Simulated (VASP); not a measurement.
# BaB2Ir2 (P1) in VASP: single point with r2SCAN

Aim: the single point of BaB2Ir2 with r2SCAN.

Program: VASP 6.6.1. These are calculated values, not measurements. Logs are shortened: lines on timing, memory, paths and dates and some standing lists are left out, and cuts for length are marked.

## 1. The cell of the first run

The typed cell holds 5 atoms: a = 3.958 Å, b = 3.903 Å, c = 6.418 Å, α = 71.90°, β = 70.88°, γ = 89.51°.

## 2. Single point, r2SCAN

Contents of POSCAR:

```
BaB2Ir2
1.0
    0.0166250000      3.9573690000     -0.0369990000
    3.9030350000      0.0166250000     -0.0085380000
    1.9722050000      2.0406230000     -5.7566550000
Ir B Ba
2 2 1
Direct
    0.7625130000      0.2528720000      0.4998690000
    0.2827560000      0.7636380000      0.4999660000
    0.3418380000      0.3796630000      0.2612430000
    0.6253990000      0.6503800000      0.7333080000
    0.0135430000      0.0091890000      0.9964410000
```

Contents of INCAR.step1:

```
PREC     = Accurate       # precision mode
ENCUT    = 550            # plane-wave cutoff, eV
ISMEAR   = 1              # smearing method
SIGMA    = 0.0292         # smearing width, eV
LREAL    = False          # projectors in reciprocal space
LASPH    = True           # aspherical terms in the spheres
NELM     = 120            # most SCF steps
NBANDS   = 25             # bands
GGA      = PE             # functional
ALGO     = Normal         # electronic algorithm
EDIFF    = 1E-5           # SCF threshold, eV
LWAVE    = True           # write WAVECAR
LCHARG   = False          # write CHGCAR
GGA_COMPAT= False
```

Contents of INCAR.step2:

```
PREC     = Accurate       # precision mode
ENCUT    = 550            # plane-wave cutoff, eV
EDIFF    = 1E-6           # SCF threshold, eV
ISMEAR   = 1              # smearing method
SIGMA    = 0.0292         # smearing width, eV
LREAL    = False          # projectors in reciprocal space
LASPH    = True           # aspherical terms in the spheres
NELM     = 120            # most SCF steps
ALGO     = Normal         # electronic algorithm
ISIF     = 2              # what is computed and relaxed
LWAVE    = False          # write WAVECAR
LCHARG   = False          # write CHGCAR
METAGGA  = R2SCAN         # meta-GGA
LMIXTAU  = True         
NBANDS   = 25             # bands
ISTART   = 1            
GGA_COMPAT= False
```

Contents of KPOINTS:

```
Automatic mesh
0
Gamma
  5 5 3
  0.5 0 0
```

Potentials or basis: VASP PAW PBE potentials, release 64 (Ir, B, Ba_sv).

Command:

```
$ cat potpaw_PBE.64/Ir/POTCAR potpaw_PBE.64/B/POTCAR potpaw_PBE.64/Ba_sv/POTCAR > POTCAR
$ cp INCAR.step1 INCAR
$ mpirun -np 1 vasp_std > vasp.out
$ cp INCAR.step2 INCAR
$ mpirun -np 1 vasp_std > vasp.out
```

OUTCAR:

```text
PREC = Accurate
   ENCUT = 550
   EDIFF = 1E-6
   ISMEAR = 1
   LREAL = False
   LASPH = True
   NELM = 120
   ISIF = 2
   METAGGA = R2SCAN
   ISTART = 1

 ion  position               nearest neighbor table
   1  0.763  0.253  0.500-   3 2.26   4 2.32   4 2.42   3 2.56   2 2.70   2 2.74   2 2.80   2 2.88
                             5 3.44   5 3.48   5 3.49   5 3.50
   2  0.283  0.764  0.500-   4 2.28   3 2.38   3 2.42   4 2.50   1 2.70   1 2.74   1 2.80   1 2.88
                             5 3.42   5 3.44   5 3.46   5 3.58
   3  0.342  0.380  0.261-   1 2.26   2 2.38   2 2.42   1 2.56   5 3.07   5 3.11   5 3.25   5 3.25

   4  0.625  0.650  0.733-   2 2.28   1 2.32   1 2.42   2 2.50   5 3.07   5 3.13   5 3.22   5 3.24

   5  0.014  0.009  0.996-   4 3.07   3 3.07   3 3.11   4 3.13   4 3.22   4 3.24   3 3.25   3 3.25
                             2 3.42   1 3.44   2 3.44   2 3.46   1 3.48   1 3.49   1 3.50   2 3.58

  LATTYP: Found a triclinic cell.
 ALAT       =     8.4110662840
 B/A-ratio  =     0.4640410162
 C/A-ratio  =     1.3634776905
 COS(alpha) =     0.0043853350
 COS(beta)  =     0.6803898066
 COS(gamma) =     0.6970560685

  Lattice vectors:

 A1 = (  -5.8586150000,   1.9001210000,   5.7281940000)
 A2 = (  -3.9030350000,  -0.0166250000,   0.0085380000)
 A3 = (  -0.0247500000,  -0.1072520000,  11.4677730000)

Analysis of symmetry for initial positions (statically):
=====================================================================
 Subroutine PRICEL returns:
 Original cell was already a primitive cell.

 Routine SETGRP: Setting up the symmetry group for a
 triclinic supercell.

 Subroutine GETGRP returns: Found  1 space group operations
 (whereof  1 operations were pure point group operations)
 out of a pool of  2 trial point group operations.

The static configuration has the point symmetry C_1 .

Analysis of symmetry for dynamics (positions and initial velocities):
=====================================================================
 Subroutine PRICEL returns:
 Original cell was already a primitive cell.

 Routine SETGRP: Setting up the symmetry group for a
 triclinic supercell.

 Subroutine GETGRP returns: Found  1 space group operations
 (whereof  1 operations were pure point group operations)
 out of a pool of  2 trial point group operations.

The dynamic configuration has the point symmetry C_1 .

 Subroutine INISYM returns: Found  1 space group operations
 (whereof  1 operations are pure point group operations),
[... 102 lines left out ...]
   EDIFF  = 0.1E-05   stopping-criterion for ELM
   LREAL  =      F    real-space projection
   EDIFFG = 0.1E-04   stopping-criterion for IOM
   NSW    =      0    number of steps for IOM
   IBRION =     -1    ionic relax: 0-MD 1-quasi-New 2-CG
   NFREE  =      0    steps in history (QN), initial steepest desc. (CG)
   ISIF   =      2    stress and relaxation
   ISYM   =      2    0-nonsym 1-usesym 2-fastsym
   POTIM  = 0.5000    time-step for ionic-motion
   TEBEG  =    0.0;   TEEND  =   0.0 temperature during run
   PSTRESS=    0.0 pullay stress
   NELECT =      34.0000    total number of electrons
   NUPDOWN=      -1.0000    fix difference up-down
   EMIN   =  10.00;   EMAX   =-10.00  energy-range for DOS
   EFERMI =   0.00;   METHOD = LEGACY
   ISMEAR =     1;   SIGMA  =   0.03  broadening in eV -4-tet -1-fermi 0-gaus
   EFERMI_NEDOS =   21; number of points for ismear=-14 and -15
   IALGO  =     38    algorithm
   IMIX   =      4    mixing-type and parameters
     AMIX     =   0.40;   BMIX     =  1.00
     AMIX_MAG =   1.60;   BMIX_MAG =  1.00
  volume/ion in A,a.u.               =      17.71       119.52
  Fermi-wavevector in a.u.,A,eV,Ry     =   1.189865  2.248519 19.262838  1.415779
  Thomas-Fermi vector in A             =   2.325963
   LORBIT       =      0    0 simple, 1 ext, 2 COOP (PROOUT), +10 PAW based schemes
   METAGGA = R2SCAN    functional components
   LHFCALC =     F    Hartree Fock is set to
   AEXX    =    0.0000 exact exchange contribution
   IVDW    =     0    specifies the selected vdW correction
   LEPSILON=     F    determine dielectric tensor
   LRPA    =     F    only Hartree local field effects (RPA)
 non-spin polarized calculation
 Methfessel and Paxton  Order N= 1 SIGMA  =   0.03
  energy-cutoff  :      550.00
  volume of cell :       88.55
 maximum number of plane-waves:      2621
   NGX = 15   NGY = 15   NGZ = 25

 number of electron      34.0000000 magnetization

 Free energy of the ion-electron system (eV)
  ---------------------------------------------------
  ext. energy  EPLUGINS =         0.00000000
  ---------------------------------------------------
  free energy    TOTEN  =      -145.82542932 eV

  energy without entropy =     -145.82528554  energy(sigma->0) =     -145.82538139

 E-fermi :   4.7929     XC(G=0): -11.8125

 val. band max:        4.7821128390   @ k =   0.5000   0.2000   0.0000
 cond. band min:       4.8387232779   @ k =  -0.1000  -0.2000   0.3333
 fundamental gap:      0.0566104389
 Fermi energy:         4.7929140169

 k-point     1 :       0.1000   -0.0000    0.0000
  band No.  band energies     occupation
      1     -23.0910      2.00000
      2      -8.1395      2.00000
      3      -7.8403      2.00000
      4      -7.6787      2.00000
      5      -4.8848      2.00000
      6      -2.6683      2.00000
[... 661 lines left out ...]
     24      10.8874      0.00000
     25      11.1901      0.00000

 [... further k-points ...]

------------------------ aborting loop because EDIFF is reached ----------------------------------------

  FORCE on cell =-STRESS in cart. coord.  units (eV):
  Direction    XX          YY          ZZ          XY          YZ          ZX
  --------------------------------------------------------------------------------------
  -------------------------------------------------------------------------------------
  Total       -6.9709038     -7.0839238     -9.9593910     -0.3426133      0.3604456      0.0110944
  in kB     -126.1215534   -128.1663761   -180.1909627     -6.1987545      6.5213871      0.2007254
  external PRESSURE =    -144.8262974 kB  Pullay stress =       0.0000000 kB

 VOLUME and BASIS-vectors are now :
 -----------------------------------------------------------------------------
  energy-cutoff  :      550.00
  volume of cell :       88.55
      direct lattice vectors                 reciprocal lattice vectors
     0.016625000  3.957369000 -0.036999000    -0.000883993  0.253534281  0.089570153
     3.903035000  0.016625000 -0.008538000     0.256403925 -0.000256732  0.087751864
     1.972205000  2.040623000 -5.756655000    -0.000374605 -0.001629127 -0.174417823

 POSITION                                       TOTAL-FORCE (eV/Angst)
 -----------------------------------------------------------------------------------
      1.98549      4.04179     -2.90794         0.354951      0.261538     -0.058067
      3.97124      2.15191     -2.89511        -0.305465     -0.599566      0.192079
      2.00275      1.89219     -1.51978        -0.053423      0.438226     -3.855154
      3.99509      3.98215     -4.25009        -0.104179      0.300625      3.795612
      2.00128      2.08711     -5.73675         0.108116     -0.400824     -0.074470
 -----------------------------------------------------------------------------------
    total drift:                               -0.000203     -0.000430      0.000041

  FREE ENERGIE OF THE ION-ELECTRON SYSTEM (eV)
  ---------------------------------------------------
  free  energy   TOTEN  =      -145.8254293153 eV

  energy  without entropy=     -145.8252855384  energy(sigma->0) =     -145.82538139
```

OUTCAR.step1:

```text
PREC = Accurate
   ENCUT = 550
   ISMEAR = 1
   LREAL = False
   LASPH = True
[... 913 lines left out ...]
      3.97124      2.15191     -2.89511        -0.304670     -0.615218      0.191697
      2.00275      1.89219     -1.51978        -0.047393      0.441594     -3.535476
      3.99509      3.98215     -4.25009        -0.108078      0.303123      3.468059
      2.00128      2.08711     -5.73675         0.099972     -0.364995     -0.068628
 -----------------------------------------------------------------------------------
    total drift:                               -0.000127      0.000659      0.000481

  FREE ENERGIE OF THE ION-ELECTRON SYSTEM (eV)
  ---------------------------------------------------
  free  energy   TOTEN  =       -32.7868353431 eV

  energy  without entropy=      -32.7867886448  energy(sigma->0) =      -32.78681978
```

OSZICAR.step1:

```text
N       E                     dE             d eps       ncg     rms          rms(c)
DAV:   1     0.265660612964E+03    0.26566E+03   -0.15243E+04  1900   0.132E+03
DAV:   2    -0.124523322864E+02   -0.27811E+03   -0.25903E+03  1927   0.326E+02
DAV:   3    -0.357247628975E+02   -0.23272E+02   -0.22040E+02  2593   0.915E+01
DAV:   4    -0.366344897457E+02   -0.90973E+00   -0.90383E+00  2663   0.190E+01
DAV:   5    -0.366644879658E+02   -0.29998E-01   -0.29978E-01  2783   0.281E+00    0.204E+01
DAV:   6    -0.357149650353E+02    0.94952E+00   -0.34715E+01  2837   0.470E+01    0.125E+01
DAV:   7    -0.328176054996E+02    0.28974E+01   -0.84688E+00  2757   0.261E+01    0.366E+00
DAV:   8    -0.328137064897E+02    0.38990E-02   -0.59579E-01  2328   0.370E+00    0.192E+00
DAV:   9    -0.327879677475E+02    0.25739E-01   -0.96860E-02  3032   0.278E+00    0.351E-01
DAV:  10    -0.327871395023E+02    0.82825E-03   -0.10189E-02  2824   0.111E+00    0.237E-01
DAV:  11    -0.327867223737E+02    0.41713E-03   -0.15168E-03  2823   0.462E-01    0.115E-01
DAV:  12    -0.327868165272E+02   -0.94154E-04   -0.39219E-04  2128   0.139E-01    0.289E-02
DAV:  13    -0.327868360075E+02   -0.19480E-04   -0.57491E-05  2549   0.571E-02    0.105E-02
DAV:  14    -0.327868353431E+02    0.66441E-06   -0.49698E-06  1342   0.195E-02
   1 F= -.32786835E+02 E0= -.32786820E+02  d E =-.466983E-04
```

Wall time 5.8 min (1 thread of Intel Xeon 8481C, shared host); peak memory 0.28 GiB.

Results:

```
Free energy            : -145.8254 eV
Pressure               : -14.5 GPa
Largest force          : 3.880 eV/Å
Band gap on the k mesh : zero (bands 17 and 18 overlap by 1.13 eV)
```

Forces on the atoms (eV/Å):
```
Ir   0.355  0.262 -0.058
Ir  -0.305 -0.600  0.192
B   -0.053  0.438 -3.855
B   -0.104  0.301  3.796
Ba   0.108 -0.401 -0.074
```

Levels at points of the mesh, in eV from the Fermi level:
```csv
k point,band 15,band 16,band 17,band 18,band 19,band 20
"(0.50, 0.00, 0.00)",-1.93,-1.53,-0.96,-0.29,2.29,2.58
```

Caveat: the k points lie up to 0.37 Å⁻¹ apart, too coarse for converged energies and pressures of a metal; the PAW data sets were made with another functional, which shifts forces and pressure a little; spin-orbit coupling is left out, which moves the levels of the heavy elements.

The gap in the log of VASP goes by the Fermi energy; the results here count the filled bands.